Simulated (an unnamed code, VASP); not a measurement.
## SrLiBr3 in two plane-wave programs

Aim: how closely do two programs agree when they are given the same cell, functional and k mesh? The cell is generated by rule, not measured, and may not be a known phase. The cell is taken from a series of runs on this material, whose earlier steps may have relaxed, scaled, displaced or heated it; both programs get it as it stands.

Program: the unnamed code. Level of theory: plane waves, with VASP 6.6.1 beside it; LDA. Results are calculated unless marked as measured.

**1. The structure**

Symmetry: Pm-3m, No. 221, cubic system. Conventional cell: a = 4.937 Å, b = 4.937 Å, c = 4.937 Å, α = 90.00°, β = 90.00°, γ = 90.00°. Sr has 12 Br at 3.49 Å nearest. Li has 6 Br at 2.47 Å nearest. Nearest to Br lie 2 Li at 2.47 Å and 4 Sr at 3.49 Å. Farther neighbours and most contacts between anions are not listed.

**2. The unnamed code: relaxation of cell and atoms, LDA, pair 1**

Unnamed-code runs on norm-conserving files, of PseudoDojo where its log says so.

The relaxed volume is the usual yardstick between codes: in a stiff, nearly cubic crystal its relative difference is about their pressure difference at one cell divided by the bulk modulus.

Input file input.yaml:

```yaml
crystal:
  lattice:
    - [4.9372379283, 0.0, 0.0]
    - [0.0, 4.9372379283, 0.0]
    - [0.0, 0.0, 4.9372379283]
  atoms:
    - { symbol: Sr, position: [0.0, 0.0, 0.0] }
    - { symbol: Li, position: [0.5, 0.5, 0.5] }
    - { symbol: Br, position: [0.0, 0.5, 0.5] }
    - { symbol: Br, position: [0.5, 0.5, 0.0] }
    - { symbol: Br, position: [0.5, 0.0, 0.5] }
kpoints:
  mp_grid: { grid: [4, 4, 4] }
hamiltonian:
  xc: lda
  pseudopotentials: { kind: nc }
scf:
  occupations: { method: fixed }
output:
  forces: true
  stress: true
  eigenvalues: true
relax:
  adjacent_minimum: "off"
  f_tol: 0.001
  max_steps: 60
  cell: { stress_tol: 0.01 }
```

Launch:

```bash
> dft run input.yaml --threads 8 --pin off --max-ram 14336MiB --backend cpu --events-out ev --progress --plain --runs-dir out
```

Log:

```text
Engine: dft, x86_64-unknown-linux-gnu
Pseudopotentials: kind: nc
Pseudopotential: Sr, nc, valence charge 10, recommended cutoff 925.187132 eV (normal), Sr.nc.paw (PseudoDojo's, or run here from an input of PseudoDojo's: the run reads no file of this project's for it)
Pseudopotential: Li, nc, valence charge 3, recommended cutoff 1006.821291 eV (normal), Li.nc.paw (PseudoDojo's, or run here from an input of PseudoDojo's: the run reads no file of this project's for it)
Pseudopotential: Br, nc, valence charge 7, recommended cutoff 598.650497 eV (normal), Br.nc.paw (PseudoDojo's, or run here from an input of PseudoDojo's: the run reads no file of this project's for it)
Functional definition: SPW92
  exchange = slater_x
  correlation = pw_c
Crystal: 5 atoms, lattice volume = 120.352 Å³
Basis set: ecut = 1006.821291 eV, 8733 PW (Γ)
Bands: 22, of which v1, the nominal top of the filled ones, is band 17 counted from 1 (16 counted from 0)
Symmetry: 48 space group operations
Space group: Pm-3m (ITA 221), of the structure as read, at distance tolerance 4.9e-5 Å
k-points: 10 of 64
Non-local potential: Sr, projectors of the file, l = 0: 2, l = 1: 2, l = 2: 2
Non-local potential: Li, projectors of the file, l = 0: 2, l = 1: 2
Non-local potential: Br, projectors of the file, l = 0: 2, l = 1: 2, l = 2: 2
Initial density: superposition of atomic densities (chi_scale 0.1, normalization cell, long waves kept (reshape's long-wave potential 0.00 eV rms))
Initial wavefunctions: pseudopotential atomic-orbital guess
Functional: x = slater, c = lda
SCF iter   1: F=—  HF=-2424.343758 eV  |F-HF|=—  |Δ(HF+E_count)|=         —  Δρ=3.19e-2  dr2=2.03e0  ethr=3.10e-3  ⟨swp⟩=6.1  Hψ=1079  notcnv=0  defer=25
preconditioner: auto → Resta (q_TF=auto, 2.210 Å⁻¹)  ε∞=4.7  [insulator: Δε(μ)=1.912 eV  Ē_g=8.667 eV  n_scr=26 (ndim 8)  ℏωp=16.6 eV  f_vac=0.000  ε∞_Penn≈4.7]
SCF iter   2: F=—  HF=-2423.618800 eV  |F-HF|=—  |Δ(HF+E_count)|=   7.25e-1  Δρ=1.50e-2  dr2=4.96e-1  ethr=3.10e-3  ⟨swp⟩=3.9  Hψ=516  notcnv=0  defer=16
SCF iter   3: F=—  HF=-2423.379163 eV  |F-HF|=—  |Δ(HF+E_count)|=   2.40e-1  Δρ=3.52e-3  dr2=2.02e-2  ethr=1.46e-3  ⟨swp⟩=3.9  Hψ=463  notcnv=0  defer=25
SCF iter   4: F=—  HF=-2423.373782 eV  |F-HF|=—  |Δ(HF+E_count)|=   5.38e-3  Δρ=7.82e-4  dr2=7.68e-4  ethr=5.94e-5  ⟨swp⟩=3.4  Hψ=419  notcnv=0  defer=27
SCF iter   5: F=—  HF=-2423.373774 eV  |F-HF|=—  |Δ(HF+E_count)|=   8.15e-6  Δρ=1.18e-4  dr2=1.91e-5  ethr=2.26e-6  ⟨swp⟩=2.3  Hψ=413  notcnv=0  defer=29
SCF iter   6: F=—  HF=-2423.373875 eV  |F-HF|=—  |Δ(HF+E_count)|=   1.01e-4  Δρ=2.97e-5  dr2=8.38e-7  ethr=5.61e-8  ⟨swp⟩=2.4  Hψ=370  notcnv=0  defer=27
SCF iter   7: F=-2423.373875 eV  HF=-2423.373875 eV  |F-HF|=2.76e-8  |Δ(HF+E_count)|=   1.95e-7  Δρ=7.62e-6  dr2=5.37e-8  ethr=2.94e-10  ⟨swp⟩=15.0  Hψ=1692  notcnv=0
SCF 1 converged in 7 iterations: F = -2423.373875 eV  dr2 = 5.37e-8
relax step   1: F+E_penalty+E_count = -2423.37387463 eV  Δ(F+E_penalty+E_count) = +0.000e0 eV  max|allowed force component| = 6.492e-29 eV/Å  Δτ_max = 0.0000 Å  P = -0.001 GPa  Ω = 120.352 Å³  (7 SCF iters, dr2 threshold 1.00e-7 eV, accepted)
Initial density: handed on by an earlier stage of this run
Initial wavefunctions: pseudopotential atomic-orbital guess (no wavefunctions were taken with the density)
iter 1 solved again at ethr=7.31e-7 eV; its pass at ethr=3.10e-3 eV (dr2=2.48e-4 eV) is discarded
SCF iter   1: F=—  HF=-2423.373762 eV  |F-HF|=—  |Δ(HF+E_count)|=         —  Δρ=7.29e-6  dr2=5.49e-8  ethr=7.31e-7  ⟨swp⟩=4.1  Hψ=1710  notcnv=0  defer=27
eigensolver tolerance schedule: the retry pair's looser diagonalisation over-reported the residual by 4522.76 of it (diagonalisation noise at an unbounded share of the residual, at the tolerance the schedule requests for it); recorded, not acted on — ethr = c·dr2/N_el stays at c = 1.0e-1
preconditioner: auto → Resta (q_TF=auto, 2.210 Å⁻¹)  ε∞=3.3  [insulator: Δε(μ)=2.683 eV  Ē_g=12.272 eV  n_scr=26 (ndim 8)  ℏωp=18.5 eV  f_vac=0.000  ε∞_Penn≈3.3]
SCF iter   2: F=—  HF=-2423.373875 eV  |F-HF|=—  |Δ(HF+E_count)|=   1.13e-4  Δρ=3.75e-6  dr2=1.39e-8  ethr=1.62e-10  ⟨swp⟩=3.5  Hψ=568  notcnv=0  defer=26
SCF iter   3: F=—  HF=-2423.373875 eV  |F-HF|=—  |Δ(HF+E_count)|=   3.22e-9  Δρ=7.50e-7  dr2=7.63e-10  ethr=4.10e-11  ⟨swp⟩=2.2  Hψ=268  notcnv=0  defer=26
SCF iter   4: F=—  HF=-2423.373875 eV  |F-HF|=—  |Δ(HF+E_count)|=  5.28e-11  Δρ=3.31e-7  dr2=1.56e-10  ethr=2.25e-12  ⟨swp⟩=2.4  Hψ=348  notcnv=0  defer=26
SCF iter   5: F=-2423.373875 eV  HF=-2423.373875 eV  |F-HF|=2.27e-12  |Δ(HF+E_count)|=  7.28e-12  Δρ=5.11e-8  dr2=1.38e-12  ethr=1.00e-12  ⟨swp⟩=15.2  Hψ=1990  notcnv=0
SCF 2 converged in 5 iterations: F = -2423.373875 eV  dr2 = 1.38e-12
relax step   2: F+E_penalty+E_count = -2423.37387464 eV  Δ(F+E_penalty+E_count) = -1.075e-8 eV  max|allowed force component| = 3.744e-29 eV/Å  Δτ_max = 0.0000 Å  P = -0.001 GPa  Ω = 120.352 Å³  stress off target by 1.07e-3 GPa  SCF on the basis re-selected at this cell (its energy is not comparable with the rows above)  (5 SCF iters)
basis re-selected at this cell: Δ(F+E_penalty+E_count) = -1.075e-8 eV, ΔP = -0.000 GPa vs the last step (what re-selecting the basis moved, of the pressure what is left beyond the Pulay correction that the steps carried, after the strain that the cell walked since its last selection, with what the two solves' SCF thresholds leave and, on support functions, any second-order correction that the steps lacked; it is no m [...]
SCF converged after 5 iterations
Free energy (F): -2423.373875 eV
Harris-Foulkes:  -2423.373875 eV  (|F-HF|=2.27e-12)
Internal energy: -2423.373875 eV  (E = F + TS)
E sigma→0 (E₀):  -2423.373875 eV
Fermi energy:    4.958752 eV
--- Per-component energies (eV) ---
  E_band       = -204.050497
  E_kinetic    = 749.889115
  E_local      = -1230.295946  (includes V_loc(G=0)·N_el)
  E_nonlocal   = 207.380848
  E_hartree    = 299.099826
  E_xc         = -695.919429
  E_vxc        = -529.224169  (∫ρ·V_xc dr)
  E_ewald      = -1753.528289
  E_smearing   = -0.000000  (= −TS)
  E_closure    = 0.000000  (closes the sum)
  Σ components = -2423.373875   (vs F -2423.373875, Δ=0.00e0)
--- Forces (eV/Å), atoms counted from 1 ---
  atom   1  Sr     0.00000000    -0.00000000    -0.00000000
  atom   2  Li     0.00000000    -0.00000000     0.00000000
  atom   3  Br     0.00000000    -0.00000000    -0.00000000
  atom   4  Br    -0.00000000    -0.00000000     0.00000000
  atom   5  Br     0.00000000     0.00000000     0.00000000
  max |Σ_I F_I| component: 7.57e-29 eV/Å
--- Stress (GPa, compression-positive) ---
       -0.001069       0.000000       0.000000
       -0.000000      -0.001069       0.000000
        0.000000      -0.000000      -0.001069
  P = ⅓ Tr σ = -0.0011 GPa (-0.011 kbar)
--- Band table (eV; the first three rows and the last of 10) ---
  k-point 0: bands = [... 13 lower, 3.7603, 4.6848, 4.6848, 4.6848, 7.6421, 8.3017, 8.3017, 9.2727, ... 1 higher]
  k-point 1: bands = [... 13 lower, 3.4849, 3.9047, 4.4547, 4.4547, 8.6905, 8.8423, 9.2228, 9.4316, ... 1 higher]
  k-point 2: bands = [... 13 lower, 3.1598, 3.1598, 4.2688, 4.2688, 9.5314, 9.6239, 10.2341, 10.2524, ... 1 higher]
  k-point 9: bands = [... 13 lower, 4.7518, 4.9588, 4.9588, 4.9588, 8.3306, 9.4614, 9.4614, 9.4614, ... 1 higher]
--- Relaxed structure (1 steps of the walk, 1 accepted, 1 SCFs on fresh bases) ---
  F+E_penalty+E_count = -2423.37387464 eV   max|allowed force component| = 3.744e-29 eV/Å   (the final SCF, on the basis selected at the relaxed cell)
  cell:  # Å, volume = 120.3517 Å³
    - [4.9372379283, 0.0, 0.0]
    - [0.0, 4.9372379283, 0.0]
    - [0.0, 0.0, 4.9372379283]
  atoms:
    - { symbol: Sr, position: [0.0, 0.0, 0.0] }
    - { symbol: Li, position: [0.5, 0.5, 0.5] }
    - { symbol: Br, position: [0.0, 0.5, 0.5] }
    - { symbol: Br, position: [0.5, 0.5, 0.0] }
    - { symbol: Br, position: [0.5, 0.0, 0.5] }
```

Run time: 1.4 s. Hardware: 8 threads of Intel Xeon Platinum 8488C (Sapphire Rapids), shared host; peak memory 0.85 GiB.

**3. VASP: relaxation of cell and atoms, LDA, pair 1**

The same cell, functional (in two slightly different forms) and mesh now go to VASP, with its own data sets.

Lines of VASP's logs that name or quote its potential files are left out.

Input file INCAR:

```
SYSTEM = SrLiBr3
PREC = Accurate
ENCUT = 750
EDIFF = 1E-07
NELM = 120
ISMEAR = 0
SIGMA = 0.01
LREAL = .FALSE.
ALGO = Normal
GGA = PW92
NBANDS = 23
LORBIT = 11
LWAVE = .FALSE.
LCHARG = .FALSE.
ISIF = 3
IBRION = 2
NSW = 80
EDIFFG = -0.005
LASPH = .TRUE.
GGA_COMPAT = .FALSE.
NELMIN = 4
EFERMI = MIDGAP
KPAR = 2
```

Input file POSCAR:

```
SrLiBr3
1.0
    4.9372380000      0.0000000000      0.0000000000
    0.0000000000      4.9372380000      0.0000000000
    0.0000000000      0.0000000000      4.9372380000
Sr Li Br
1 1 3
Direct
    0.0000000000      0.0000000000      0.0000000000
    0.5000000000      0.5000000000      0.5000000000
    0.0000000000      0.5000000000      0.5000000000
    0.5000000000      0.5000000000      0.0000000000
    0.5000000000      0.0000000000      0.5000000000
```

Input file KPOINTS:

```
Automatic mesh
0
Gamma
4 4 4
0 0 0
```

PAW data sets: Sr_sv, Li_sv and Br (LDA family, release 64).

Launch:

```bash
> mpirun -np 2 vasp_std
```

Log:

```text
[banner, memory and clock lines left out]
running    2 mpi-ranks, on    1 nodes
 distrk:  each k-point on    1 cores,    2 groups
 distr:  one band on    1 cores,    1 groups

 POSCAR found type information on POSCAR SrLiBr
 POSCAR found :  3 types and       5 ions
|                                                                             |
|               ----> ADVICE to this user running VASP <----                  |
|                                                                             |
|     You enforced a specific xc type in the INCAR file but a different       |
|     [... a line on the potential file left out ...]
|     I HOPE YOU KNOW WHAT YOU ARE DOING!                                     |
|                                                                             |

 LDA part: xc-table for (Slater(with rela. corr.)+PW92), standard interpolation
 POSCAR, INCAR and KPOINTS ok, starting setup
 FFT: planning ... GRIDC
 FFT: planning ... GRID_SOFT
 FFT: planning ... GRID
 WAVECAR not read
 entering main loop
       N       E                     dE             d eps       ncg     rms          rms(c)
DAV:   1     0.255030349352E+03    0.25503E+03   -0.18771E+04   460   0.179E+03
DAV:   2     0.199783955504E+01   -0.25303E+03   -0.24434E+03   625   0.311E+02
DAV:   3    -0.177464989183E+02   -0.19744E+02   -0.19663E+02   634   0.784E+01
DAV:   4    -0.197721799660E+02   -0.20257E+01   -0.20238E+01   812   0.162E+01
DAV:   5    -0.198009462366E+02   -0.28766E-01   -0.28766E-01   612   0.221E+00    0.887E+00
DAV:   6    -0.193138389546E+02    0.48711E+00   -0.53636E-01   579   0.384E+00    0.583E+00
DAV:   7    -0.191353229510E+02    0.17852E+00   -0.67562E-01   582   0.419E+00    0.141E+00
DAV:   8    -0.191306882186E+02    0.46347E-02   -0.11752E-01   609   0.147E+00    0.421E-01
DAV:   9    -0.191308725788E+02   -0.18436E-03   -0.34113E-03   690   0.258E-01    0.231E-01
DAV:  10    -0.191308622359E+02    0.10343E-04   -0.56079E-04   631   0.112E-01    0.341E-02
DAV:  11    -0.191308653606E+02   -0.31247E-05   -0.34498E-05   683   0.231E-02    0.168E-02
DAV:  12    -0.191308657084E+02   -0.34789E-06   -0.25621E-06   686   0.826E-03    0.594E-03
DAV:  13    -0.191308657147E+02   -0.62419E-08   -0.48117E-07   497   0.354E-03
   1 F= -.19130866E+02 E0= -.19130866E+02  d E =-.191309E+02
 curvature:   0.00 expect dE= 0.000E+00 dE for cont linesearch  0.000E+00
 trial: gam= 0.00000 g(F)=  0.000E+00 g(S)=  0.122E-03 ort = 0.000E+00 (trialstep = 0.100E+01)
 search vector abs. value=  0.122E-03
 bond charge predicted
       N       E                     dE             d eps       ncg     rms          rms(c)
DAV:   1    -0.191315449135E+02   -0.67921E-03   -0.13427E-02   579   0.643E-01    0.151E-01
DAV:   2    -0.191310602804E+02    0.48463E-03   -0.12150E-03   592   0.183E-01    0.598E-02
DAV:   3    -0.191309392996E+02    0.12098E-03   -0.35029E-04   703   0.895E-02    0.411E-02
DAV:   4    -0.191309378762E+02    0.14234E-05   -0.15922E-05   795   0.176E-02    0.250E-02
DAV:   5    -0.191309391239E+02   -0.12477E-05   -0.10131E-05   785   0.129E-02    0.584E-03
DAV:   6    -0.191309390569E+02    0.67014E-07   -0.45376E-07   552   0.422E-03
   2 F= -.19130939E+02 E0= -.19130939E+02  d E =-.733422E-04
 trial-energy change:   -0.000073  1 .order   -0.000074   -0.000122   -0.000025
 step:   1.2683(harm=  1.2586)  dis= 0.00000  next Energy=   -19.130942 (dE=-0.767E-04)
 reached required accuracy - stopping structural energy minimisation
```

OUTCAR, selected parts (step 3):

```text
ion  position               nearest neighbor table
   1  0.000  0.000  0.000-   3 3.49   4 3.49   5 3.49   3 3.49   5 3.49   3 3.49   4 3.49   3 3.49
                             4 3.49   5 3.49   5 3.49   4 3.49
   2  0.500  0.500  0.500-   3 2.47   4 2.47   5 2.47   4 2.47   5 2.47   3 2.47
   3  0.000  0.500  0.500-   2 2.47   2 2.47   1 3.49   1 3.49   1 3.49   1 3.49
   4  0.500  0.500  0.000-   2 2.47   2 2.47   1 3.49   1 3.49   1 3.49   1 3.49
   5  0.500  0.000  0.500-   2 2.47   2 2.47   1 3.49   1 3.49   1 3.49   1 3.49

  LATTYP: Found a simple cubic cell.
 ALAT       =     4.9372380000

 Subroutine GETGRP returns: Found 48 space group operations
 (whereof 48 operations were pure point group operations)

The static configuration has the point symmetry O_h .

 Found     10 irreducible k-points:

   k-points           NKPTS =     10   k-points in BZ     NKDIM =     10   number of bands    NBANDS=     23

   dimension x,y,z NGX =    48 NGY =   48 NGZ =   48
   dimension x,y,z NGXF=    96 NGYF=   96 NGZF=   96

   ENCUT  =  750.0 eV  55.12 Ry    7.42 a.u.  11.02 11.02 11.02*2*pi/ulx,y,z

   NELECT =      34.0000    total number of electrons

 k-points in reciprocal lattice and weights: Automatic mesh
   0.00000000  0.00000000  0.00000000       0.016
   0.25000000  0.00000000  0.00000000       0.094
   0.50000000  0.00000000  0.00000000       0.047
   0.25000000  0.25000000  0.00000000       0.188
   0.50000000  0.25000000  0.00000000       0.188
   0.50000000  0.50000000  0.00000000       0.047
   0.25000000  0.25000000  0.25000000       0.125
   0.50000000  0.25000000  0.25000000       0.188
   0.50000000  0.50000000  0.25000000       0.094
   0.50000000  0.50000000  0.50000000       0.016

 average (electrostatic) potential at core
       1 -38.8818       2 -63.9314       3 -68.2705       4 -68.2705       5 -68.2705

 E-fermi :   3.2435

 k-point     1 :       0.0000    0.0000    0.0000
  band No.  band energies     occupation
    ...
     13       0.6999      2.00000
     14       0.6999      2.00000
     15       1.6205      2.00000
     16       1.6205      2.00000
     17       1.6205      2.00000
     18       4.5904      0.00000
     19       5.2182      0.00000
     20       5.2182      0.00000
     21       6.1798      0.00000
     22       6.1798      0.00000
    ...

 k-point     2 :       0.2500    0.0000    0.0000
  band No.  band energies     occupation
    ...
     13       0.4236      2.00000
     14       0.4236      2.00000
     15       0.8429      2.00000
     16       1.3903      2.00000
     17       1.3903      2.00000
     18       5.6349      0.00000
     19       5.7583      0.00000
     20       6.1370      0.00000
     21       6.3368      0.00000
     22       6.9975      0.00000
    ...

 k-point     3 :       0.5000    0.0000    0.0000
  band No.  band energies     occupation
    ...
     13       0.0201      2.00000
     14       0.0988      2.00000
     15       0.0988      2.00000
     16       1.2039      2.00000
     17       1.2039      2.00000
     18       6.4473      0.00000
     19       6.5260      0.00000
     20       7.1408      0.00000
     21       7.2028      0.00000
     22       8.1892      0.00000
    ...

  Total        0.0133637      0.0133637      0.0133637     -0.0000000      0.0000000     -0.0000000
  in kB        0.1775697      0.1775697      0.1775697     -0.0000000      0.0000000     -0.0000000
  external PRESSURE =       0.1775697 kB  Pullay stress =       0.0000000 kB

  energy-cutoff  :      750.00
  volume of cell :      120.58
      direct lattice vectors                 reciprocal lattice vectors
     4.940336378  0.000000000  0.000000000     0.202415367 -0.000000000  0.000000000
     0.000000000  4.940336378  0.000000000     0.000000000  0.202415367 -0.000000000
    -0.000000000  0.000000000  4.940336378    -0.000000000 -0.000000000  0.202415367

 POSITION                                       TOTAL-FORCE (eV/Angst)
 -----------------------------------------------------------------------------------
      0.00000      0.00000      0.00000         0.000000     -0.000000      0.000000
      2.47017      2.47017      2.47017        -0.000000      0.000000      0.000000
     -0.00000      2.47017      2.47017        -0.000000     -0.000000      0.000000
      2.47017      2.47017      0.00000         0.000000     -0.000000      0.000000
      2.47017      0.00000      2.47017         0.000000     -0.000000      0.000000
 -----------------------------------------------------------------------------------
    total drift:                                0.000000     -0.000000     -0.000000

  FREE ENERGIE OF THE ION-ELECTRON SYSTEM (eV)
  ---------------------------------------------------
  free  energy   TOTEN  =       -19.1309390569 eV

  energy  without entropy=      -19.1309390569  energy(sigma->0) =      -19.13093906

 reached required accuracy - stopping structural energy minimisation

 total charge
# of ion       s       p       d       tot
------------------------------------------
    1        1.987   5.736   0.116   7.839
    2        2.021   0.084   0.000   2.104
    3        1.610   3.298   0.011   4.918
    4        1.610   3.298   0.011   4.918
    5        1.610   3.298   0.011   4.918
--------------------------------------------------
tot          8.837  15.714   0.147  24.697

[... 3 further parts left out ...]
```

**4. Comparison**

Known differences besides the potentials themselves: fixed occupations in the unnamed code, narrow Gaussian smearing in VASP; the cutoff is 1006.82 eV in the unnamed code and 750 eV in VASP; VASP's log shows a relativistic correction to its local exchange, the unnamed code's none; the unnamed code adds a Pulay correction to the stress that steers its cell, VASP none. Total energies have different zeros and are not compared.

The two programs side by side:

```csv
quantity,unnamed code,VASP,difference
volume (Å³),120.35,120.58,-0.19 %
"edge a after relaxation, in the typed setting (Å)",4.937,4.940,-0.06 %
```

(Part 1 of 2 ends here.)

[Lines on the potential files, build, host, timing and source positions are cut from VASP's logs without a mark.]

[Logs are printed without paths, hosts, clocks, repeated set-up lines and the standing remarks that a program may print on its own settings, such as how far it seeks lower states.]

[Hosts, paths, dates, database ids (printed as entryN), source tags and the programs' standing remarks are cut or masked in the printed files.]

[VASP runs that did not converge can be left out without a line of their own.]
